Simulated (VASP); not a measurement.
MoSe2 (2H layered) relaxed at rising pressure, in one space group throughout; other phases were not tried. The pressures are those reached. Calculation: PBEsol GGA, VASP's PBE PAW potentials (set 64) (plane waves; VASP 6.6.1).

Without a dispersion term in the relaxation, distances and binding between the weakly bound layers, chains or molecules are unreliable, and so is what depends on them.

| P (GPa) | V (Å³/atom) | k-mesh |
|---|---|---|
| 0.07 | 20.177 | 8×8×2 |
| 5.02 | 18.411 | 8×8×2 |
| 10.01 | 17.500 | 8×8×2 |
| 20.03 | 16.303 | 8×8×2 |
| 29.90 | 15.443 | 11×11×3 |

A change of mesh leaves a small step in the series.

Fit an equation of state and predict the volume at 44.99 GPa.

Least squares on the third-order Birch-Murnaghan form, P = (3B0/2)(y⁷ − y⁵)[1 + (3/4)(B′ − 4)(y² − 1)] with y = (V0/V)^(1/3), gives V0 = 20.143 Å³/atom, B0 = 41 GPa and B′ = 8.2, and so 14.572 Å³/atom. The run gave 14.454 Å³/atom, -0.8 % from the fit.

Pressures at which the relaxation failed are left out.

The compound is MoSe2 in the 2H layered structure.
